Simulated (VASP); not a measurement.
These are PBE GGA, VASP's PBE PAW potentials (set 64) (plane waves; VASP) values and carry that method's errors.

VASP ran on this input.

KPOINTS:
```
Automatic mesh
0
Gamma
6 6 6
0 0 0
```

File POSCAR:
```
TlBr
1.0
  3.9914836386   0.0000000000   0.0000000000
  0.0000000000   3.9914836386   0.0000000000
  0.0000000000   0.0000000000   3.9914836386
Tl Br
1 1
direct
  0.0000000000   0.0000000000   0.0000000000
  0.5000000000   0.5000000000   0.5000000000
```

### INCAR
```
SYSTEM = TlBr
PREC = Accurate
ENCUT = 480
EDIFF = 1E-7
NELM = 100
ALGO = Normal
LREAL = .FALSE.
LASPH = .TRUE.
ISMEAR = 0
SIGMA = 0.05
GGA = PE
LMAXMIX = 4
LWAVE = .FALSE.
LCHARG = .FALSE.
ISIF = 3
IBRION = 2
NSW = 40
EDIFFG = -0.01
PSTRESS = 10
```

POTCAR, in this order: Tl_d Br (PBE.64 set). Program: vasp_std.

Output of the run:

### OUTCAR
```
 ion  position               nearest neighbor table
   1  0.000  0.000  0.000-   2 3.46   2 3.46   2 3.46   2 3.46   2 3.46   2 3.46   2 3.46   2 3.46
  LATTYP: Found a simple cubic cell.
 ALAT       =     3.9914836386
 Subroutine PRICEL returns:
 Original cell was already a primitive cell.
 Subroutine GETGRP returns: Found 48 space group operations
The static configuration has the point symmetry O_h .
The dynamic configuration has the point symmetry O_h .
 Subroutine INISYM returns: Found 48 space group operations
 Subroutine IBZKPT returns following result:
 Found     20 irreducible k-points:

 Following reciprocal coordinates:
            Coordinates               Weight
  0.000000  0.000000  0.000000      1.000000
  0.166667  0.000000  0.000000      6.000000
  0.333333  0.000000  0.000000      6.000000
  0.500000  0.000000  0.000000      3.000000
  0.166667  0.166667  0.000000     12.000000
  0.333333  0.166667  0.000000     24.000000
  0.500000  0.166667  0.000000     12.000000
  0.333333  0.333333  0.000000     12.000000
  0.500000  0.333333  0.000000     12.000000
  0.500000  0.500000  0.000000      3.000000
  0.166667  0.166667  0.166667      8.000000
  0.333333  0.166667  0.166667     24.000000
  0.500000  0.166667  0.166667     12.000000
  0.333333  0.333333  0.166667     24.000000
  0.500000  0.333333  0.166667     24.000000
  0.500000  0.500000  0.166667      6.000000
  0.333333  0.333333  0.333333      8.000000
  0.500000  0.333333  0.333333     12.000000
  0.500000  0.500000  0.333333      6.000000
  0.500000  0.500000  0.500000      1.000000
   k-points           NKPTS =     20   k-points in BZ     NKDIM =     20   number of bands    NBANDS=     14
   number of dos      NEDOS =    301   number of ions     NIONS =      2
   total plane-waves  NPLWV =  27000
   dimension x,y,z NGX =    30 NGY =   30 NGZ =   30
   dimension x,y,z NGXF=    60 NGYF=   60 NGZF=   60
...
```

OSZICAR:
```
       N       E                     dE             d eps       ncg     rms          rms(c)
DAV:   1     0.932019098804E+02    0.93202E+02   -0.95237E+03   592   0.116E+03
DAV:   2    -0.195577200831E+01   -0.95158E+02   -0.92906E+02   710   0.238E+02
DAV:   3    -0.578650344445E+01   -0.38307E+01   -0.38233E+01   608   0.425E+01
DAV:   4    -0.580855355030E+01   -0.22050E-01   -0.22049E-01   674   0.403E+00
DAV:   5    -0.580876024588E+01   -0.20670E-03   -0.20670E-03   626   0.373E-01    0.276E+00
DAV:   6    -0.556116250471E+01    0.24760E+00   -0.43148E-01   628   0.364E+00    0.163E+00
DAV:   7    -0.553546256214E+01    0.25700E-01   -0.14074E-01   578   0.183E+00    0.868E-01
DAV:   8    -0.553620962802E+01   -0.74707E-03   -0.16987E-02   602   0.965E-01    0.136E-01
DAV:   9    -0.553601971978E+01    0.18991E-03   -0.13133E-03   652   0.218E-01    0.733E-02
DAV:  10    -0.553615464339E+01   -0.13492E-03   -0.32446E-04   578   0.105E-01    0.198E-02
DAV:  11    -0.553615205226E+01    0.25911E-05   -0.41794E-05   620   0.482E-02    0.585E-03
DAV:  12    -0.553615262317E+01   -0.57091E-06   -0.35708E-06   608   0.118E-02    0.186E-03
DAV:  13    -0.553615267277E+01   -0.49600E-07   -0.21811E-07   600   0.317E-03
   1 F= -.51392423E+01 E0= -.51392423E+01  d E =-.513924E+01
```

### OUTCAR
```
------------------------ aborting loop because EDIFF is reached ----------------------------------------
  FORCE on cell =-STRESS in cart. coord.  units (eV):
  Direction    XX          YY          ZZ          XY          YZ          ZX
  --------------------------------------------------------------------------------------
  Total        0.3951222      0.3951222      0.3951222     -0.0000000     -0.0000000     -0.0000000
  in kB        9.9549468      9.9549468      9.9549468     -0.0000000     -0.0000000     -0.0000000
  external PRESSURE =      -0.0450532 kB  Pullay stress =      10.0000000 kB
  volume of cell :       63.59
      direct lattice vectors                 reciprocal lattice vectors
     3.991483639  0.000000000  0.000000000     0.250533408  0.000000000  0.000000000
     0.000000000  3.991483639  0.000000000     0.000000000  0.250533408  0.000000000
     0.000000000  0.000000000  3.991483639     0.000000000  0.000000000  0.250533408
  FREE ENERGIE OF THE ION-ELECTRON SYSTEM (eV)
  ---------------------------------------------------
  free  energy   TOTEN  =        -5.5361526728 eV

  energy  without entropy=       -5.5361526728  energy(sigma->0) =       -5.53615267
  enthalpy is  TOTEN    =        -5.1392422735 eV   P V=        0.3969103993

 reached required accuracy - stopping structural energy minimisation
```
(Selected blocks of OUTCAR.)

### OUTCAR
```
 val. band max:        2.2890016496   @ k =   0.5000   0.0000   0.0000

 cond. band min:       4.1733951548   @ k =   0.5000   0.0000   0.0000


 Fermi energy:         2.5201854545

 k-point     1 :       0.0000    0.0000    0.0000
  band No.  band energies     occupation
      1     -11.3935      2.00000
      2      -7.7973      2.00000
      3      -7.7973      2.00000
      4      -7.6252      2.00000
      5      -7.6252      2.00000
      6      -7.6252      2.00000
      7      -2.3381      2.00000
      8       1.0252      2.00000
      9       1.0252      2.00000
     10       1.0252      2.00000
     11       9.3293      0.00000
     12       9.3293      0.00000
     13       9.4898      0.00000
     14       9.4898      0.00000

 k-point     2 :       0.1667    0.0000    0.0000
  band No.  band energies     occupation
      1     -11.3387      2.00000
      2      -7.7949      2.00000
      3      -7.7652      2.00000
      4      -7.6399      2.00000
      5      -7.6399      2.00000
      6      -7.6239      2.00000
      7      -2.5580      2.00000
      8       1.1379      2.00000
      9       1.1379      2.00000
     10       1.1764      2.00000
     11       7.4891      0.00000
     12       9.1262      0.00000
     13       9.1262      0.00000
     14       9.5009      0.00000

 k-point     3 :       0.3333    0.0000    0.0000
  band No.  band energies     occupation
      1     -11.2239      2.00000
      2      -7.7899      2.00000
      3      -7.7030      2.00000
      4      -7.6691      2.00000
      5      -7.6691      2.00000
      6      -7.6212      2.00000
      7      -2.9864      2.00000
      8       1.3820      2.00000
      9       1.3820      2.00000
     10       1.7138      2.00000
     11       5.3428      0.00000
     12       8.4117      0.00000
     13       8.4117      0.00000
     14       9.9628      0.00000

 k-point     4 :       0.5000    0.0000    0.0000
  band No.  band energies     occupation
...
```

Unless said otherwise, spin-orbit coupling is left out, though it shifts the bands of the heavy elements here.

The compound is TlBr in the CsCl type structure. It was relaxed first under an external pressure of 1 GPa.
